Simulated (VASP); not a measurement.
VASP runs on PtS2 (atoms displaced from the space group 164 structure) share one base input (PBE GGA, plane waves, VASP's PBE PAW potentials (set 64)) and change the settings named in each case.

File POSCAR:
```
PtS2
1.0
  1.7997510000  -3.0709370000   0.0000000000
  1.7997510000   3.0709370000   0.0000000000
  0.0000000000   0.0000000000   5.1381910000
Pt S
1 2
Direct
  0.0000000000   0.0000000000   0.0000000000
  0.3333330000   0.6666670000   0.2300000000
  0.6806350000   0.3473010000   0.7700000000
```

File KPOINTS:
```
Automatic mesh
0
Gamma
7 7 4
0 0 0
```

**INCAR**
```
! general
SYSTEM  = PtS2
PREC    = Accurate
ENCUT   = 400   ! plane-wave cut-off (eV)
LREAL   = .False.   ! projection in real space or not
LASPH   = .True.

! electronic loop
EDIFF   = 1E-6   ! SCF stop (eV)
NELM    = 100   ! most electronic steps
ALGO    = Normal
LMAXMIX = 6   ! l cut-off of mixed one-centre charges

! smearing
ISMEAR  = 0
SIGMA   = 0.05   ! width (eV)

! functional
GGA     = PE   ! PBE

! ions
ISIF    = 2   ! forces and stress, cell fixed

! output
LWAVE   = .False.
LCHARG  = .False.
```

POTCAR, in this order: Pt S (PBE.64 set). Program: vasp_std.

```json
[
 {"change": "base run", "largest force (eV/Å)": "0.701", "electronic steps": "14"},
 {"change": "AMIX = 0.05, BMIX = 3.0, IMIX = 1", "largest force (eV/Å)": "0.688", "electronic steps": "87"},
 {"change": "AMIX = 0.2, BMIX = 0.0001, IMIX = 4", "largest force (eV/Å)": "0.701", "electronic steps": "14"},
 {"change": "AMIX = 0.1, BMIX = 0.0001, IMIX = 1", "largest force (eV/Å)": "0.700", "electronic steps": "46"},
 {"change": "AMIX = 0.1, BMIX = 3.0, IMIX = 4", "largest force (eV/Å)": "0.701", "electronic steps": "16"},
 {"change": "AMIX = 1.0, BMIX = 3.0, IMIX = 4", "largest force (eV/Å)": "0.701", "electronic steps": "13"}
]
```
 Unless said otherwise, spin-orbit coupling is left out, though it shifts the bands of the heavy elements here.

Left out are runs that ran out of time, are held back, or changed the cell or the kind of run, fixed moments of cells without a moment, rows past the twelfth, gaps on odd meshes, pressures of charged cells and columns that move by less than the noise.

Mixing settings change the path to self-consistency, not the converged force. The 0.688 eV/Å at AMIX = 0.05 and IMIX = 1 is a convergence error: with such slow mixing the energy changes little per step, so the EDIFF stop is met before the density is self-consistent.

The compound is PtS2 in the 1T layered structure. The cell was not relaxed at this level, it is distorted from the ideal structure.
